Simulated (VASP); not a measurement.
The cell holds one RbCl (rock salt) (100) slab, with vacuum along c, ions free to move until forces fall under 0.03 eV/Å, no reconstruction beyond this cell, dipole correction on. Ionisation potential and electron affinity count from the cell's own band edges, surface states included.

Here is the system:

```yaml
crystal:
  lattice:
    - [4.73722, 0.00000, 0.00000]
    - [0.00000, 4.73722, 0.00000]
    - [0.00000, 0.00000, 35.37060]
  atoms:
    - { symbol: Rb, position: [0.00000, 0.50000, 0.26349] }
    - { symbol: Rb, position: [0.50000, 0.00000, 0.35786] }
    - { symbol: Rb, position: [0.00000, 0.50000, 0.45265] }
    - { symbol: Rb, position: [0.50000, 0.00000, 0.54735] }
    - { symbol: Rb, position: [0.00000, 0.50000, 0.64214] }
    - { symbol: Rb, position: [0.50000, 0.00000, 0.73651] }
    - { symbol: Cl, position: [0.00000, 0.50000, 0.35779] }
    - { symbol: Cl, position: [0.50000, 0.00000, 0.26319] }
    - { symbol: Cl, position: [0.00000, 0.50000, 0.54734] }
    - { symbol: Cl, position: [0.50000, 0.00000, 0.45266] }
    - { symbol: Cl, position: [0.00000, 0.50000, 0.73681] }
    - { symbol: Cl, position: [0.50000, 0.00000, 0.64221] }
```

Method: PBE GGA, VASP's PBE PAW potentials (set 64) (plane waves; VASP 6.6.1). Settings: 400 eV cut-off, 4×4×1 Γ-centred mesh, Gaussian smearing of 0.050 eV, potentials Rb_sv Cl.

Slab and bulk use different k-meshes, so the surface energy is good to a few per cent at best.

Predict its surface energy, ionisation potential, electron affinity, band gap (on the k-mesh).

```
Item                           Value
------------------------  ----------
surface energy            0.11 J/m^2
ionisation potential         5.97 eV
electron affinity            1.27 eV
band gap (on the k-mesh)     4.70 eV
```

The cell is a thin slab with vacuum, built from RbCl (rock salt): (100) face.
